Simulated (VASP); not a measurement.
OSZICAR of a VASP run on In (bct):

**OSZICAR**
```
       N       E                     dE             d eps       ncg     rms          rms(c)
DAV:   1     0.739364569034E+02    0.73936E+02   -0.65277E+03  7002   0.162E+03
DAV:   2     0.291842257088E+01   -0.71018E+02   -0.70054E+02  7046   0.289E+02
DAV:   3     0.253247666722E+00   -0.26652E+01   -0.26557E+01  8164   0.644E+01
DAV:   4     0.192208996894E+00   -0.61039E-01   -0.61019E-01  8808   0.994E+00
DAV:   5     0.189475295940E+00   -0.27337E-02   -0.27336E-02  8550   0.171E+00    0.198E+00
DAV:   6     0.214409494430E+00    0.24934E-01   -0.48767E-02  7982   0.483E+00    0.965E-01
DAV:   7     0.219193658370E+00    0.47842E-02   -0.13802E-02  8536   0.235E+00    0.247E-01
DAV:   8     0.219577409860E+00    0.38375E-03   -0.73069E-04  7942   0.546E-01    0.285E-02
DAV:   9     0.219573154145E+00   -0.42557E-05   -0.15181E-05  9990   0.612E-02    0.156E-02
DAV:  10     0.219571077188E+00   -0.20770E-05   -0.23411E-06  7506   0.156E-02    0.134E-03
DAV:  11     0.219571069126E+00   -0.80615E-08   -0.35730E-08  5144   0.265E-03
   1 F= 0.21957107E+00 E0= 0.21954801E+00  d E =0.219571E+00
       N       E                     dE             d eps       ncg     rms          rms(c)
DAV:   1     0.218597005588E+00   -0.97407E-03   -0.29669E-02  7996   0.189E+00    0.151E-01
DAV:   2     0.219088712558E+00    0.49171E-03   -0.67721E-04 10116   0.550E-01    0.996E-02
DAV:   3     0.219392822441E+00    0.30411E-03   -0.35887E-04  8554   0.577E-01    0.232E-02
DAV:   4     0.219388707630E+00   -0.41148E-05   -0.49145E-05  7662   0.815E-02    0.281E-02
DAV:   5     0.219388787086E+00    0.79456E-07   -0.15602E-06 10022   0.174E-02    0.127E-02
DAV:   6     0.219388855377E+00    0.68291E-07   -0.13994E-07  6766   0.696E-03
   2 F= 0.21938886E+00 E0= 0.21937431E+00  d E =-.182214E-03
       N       E                     dE             d eps       ncg     rms          rms(c)
DAV:   1     0.211984025339E+00   -0.74048E-02   -0.26661E-01  7984   0.566E+00    0.452E-01
DAV:   2     0.216423577493E+00    0.44396E-02   -0.61036E-03  9998   0.154E+00    0.299E-01
DAV:   3     0.219153360985E+00    0.27298E-02   -0.32870E-03  8590   0.167E+00    0.699E-02
DAV:   4     0.219118434828E+00   -0.34926E-04   -0.42105E-04  7718   0.238E-01    0.841E-02
DAV:   5     0.219119038575E+00    0.60375E-06   -0.14132E-05 10012   0.517E-02    0.346E-02
DAV:   6     0.219119585697E+00    0.54712E-06   -0.12495E-06  7642   0.204E-02    0.117E-02
DAV:   7     0.219119603125E+00    0.17428E-07   -0.72823E-08  4194   0.612E-03
   3 F= 0.21911960E+00 E0= 0.21916134E+00  d E =-.451466E-03
```

Which electronic solver shows in the log?

It is blocked Davidson (ALGO = Normal, or the opening steps of other solvers). The INCAR had ALGO = Normal.

Can the final energy be trusted as converged?

The run converged. It stopped with EDIFF = 1E-7, NELM = 100, NSW = 30 and EDIFFG = -0.01 after 3 ionic steps (rev-vdW-DF2, plane waves, VASP's PBE PAW potentials (set 64)).

The compound is In in the bct structure. This run relaxes the cell's shape at fixed volume, so the final energy isn't that of a fully relaxed cell. Symmetry was kept, so distortions that lower it aren't found.
